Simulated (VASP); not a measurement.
VASP runs on InN (space group F-43m) share one base input (PBE GGA, plane waves, VASP's PBE PAW potentials (set 64)) and change the settings named in each case.

INCAR:
```
ALGO=Normal
EDIFF=1E-6
ENCUT=400
GGA=PE
ISIF=2
ISMEAR=-1
LASPH=T
LCHARG=F
LMAXMIX=4
LREAL=F
LWAVE=F
NELM=100
PREC=Accurate
SIGMA=0.1
SYSTEM=InN
```

POSCAR:
```
InN
1
    0.0000000000     2.4441320000     2.4441320000
    2.4441320000     0.0000000000     2.4441320000
    2.4441320000     2.4441320000     0.0000000000
In N
1 1
Direct
  0.0000000000   0.0000000000   0.0000000000
  0.2500000000   0.2500000000   0.2500000000
```

File KPOINTS:
```
Automatic mesh
0
Gamma
15 15 15
0 0 0
```

POTCAR, in this order: In_d N (PBE.64 set). Program: vasp_std.

```
change                                                                                                              E(σ→0) (eV/atom)  pressure (GPa)  −TS (eV)
------------------------------------------------------------------------------------------------------------------  ----------------  --------------  --------
base run                                                                                                                     -5.2796           12.62   -0.0007
GGA removed, POTCAR In_d N (LDA.64 set)                                                                                      -6.1658            3.04   -0.0007
GGA_COMPAT = .FALSE., LNONCOLLINEAR = .TRUE., LSORBIT = .TRUE., MAGMOM = 0.0 0.0 0.0 0.0 0.0 0.0, program vasp_ncl           -5.2964           12.54   -0.0007
KPOINTS 4×4×4 Γ-centred mesh                                                                                                 -5.2499           12.94   -0.0074
```
 Energies of different potentials or functionals have different zeros.  Unless said otherwise, spin-orbit coupling is left out, though it shifts the bands of the heavy elements here. At 400 eV the pressure can carry a Pulay error.

Left out are runs that ran out of time, are held back, or changed the cell or the kind of run, fixed moments of cells without a moment, rows past the twelfth, gaps on odd meshes, pressures of charged cells and columns that move by less than the noise.

The structure comes from a computed database's InN entry; how it stands against other phases isn't given here. The cell was not relaxed at this level, its lattice was scaled by up to 2.5 %.
